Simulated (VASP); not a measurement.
Computed with HSE06 screened hybrid, VASP's PBE PAW potentials (set 64) (plane waves; VASP 6.6.1).

Input for VASP

### INCAR
```
# general
SYSTEM   = Mg2Sn
PREC     = Accurate
ENCUT    = 520   # plane-wave cut-off (eV)
LREAL    = .FALSE.
LASPH    = .TRUE.   # aspherical one-centre terms
ISYM     = 3

# electronic loop
EDIFF    = 1E-6   # SCF stop (eV)
NELM     = 60
ALGO     = Normal   # blocked Davidson
LMAXMIX  = 4   # l cut-off of mixed one-centre charges

# smearing
ISMEAR   = 0
SIGMA    = 0.05   # width (eV)

# functional
GGA      = PE   # PBE
LHFCALC  = .TRUE.
AEXX     = 0.25
HFSCREEN = 0.2
PRECFOCK = Fast

# ions
ISIF     = 2   # forces and stress, cell fixed

# output
LWAVE    = .FALSE.
LCHARG   = .FALSE.
```

File KPOINTS:
```
Automatic mesh
0
Gamma
4 4 4
0 0 0
```

KPOINTS_OPT:
```
named points and PBE's band edges
8
Reciprocal
  0.000000   0.000000   0.000000 1 ! GAMMA
  0.500000   0.000000   0.500000 1 ! X
  0.500000   0.500000   0.500000 1 ! L
  0.500000   0.250000   0.750000 1 ! W
  0.375000   0.375000   0.750000 1 ! K
  0.625000   0.250000   0.625000 1 ! U
  0.500000   0.267860   0.732140 1 ! near an edge
  0.464290   0.464290   0.464290 1 ! near an edge
```

**POSCAR**
```
Mg2Sn
4.8155390
  0.0000000000   0.7071067270   0.7071067270
  0.7071067270   0.0000000000   0.7071067270
  0.7071067270   0.7071067270   0.0000000000
Mg Sn
2 1
Cartesian
  0.3535533635   0.3535533635   0.3535533635
  1.0606600905   1.0606600905   1.0606600905
  1.4142134539   0.7071067270   0.7071067270
```

POTCAR, in this order: Mg Sn_d (PBE.64 set). Program: vasp_std. Read from the step before: WAVECAR.

### Question
What will the output report for the number of irreducible k-points (NKPTS), largest plane-wave count, number of space-group operations, FFT grid (NGX, NGY, NGZ)?

### Answer

```
Item                                          Result
--------------------------------------  ------------
number of irreducible k-points (NKPTS)             8
largest plane-wave count                        2148
number of space-group operations                  48
FFT grid (NGX, NGY, NGZ)                36 × 36 × 36
```

The compound is Mg2Sn in the antifluorite structure. It was relaxed first.
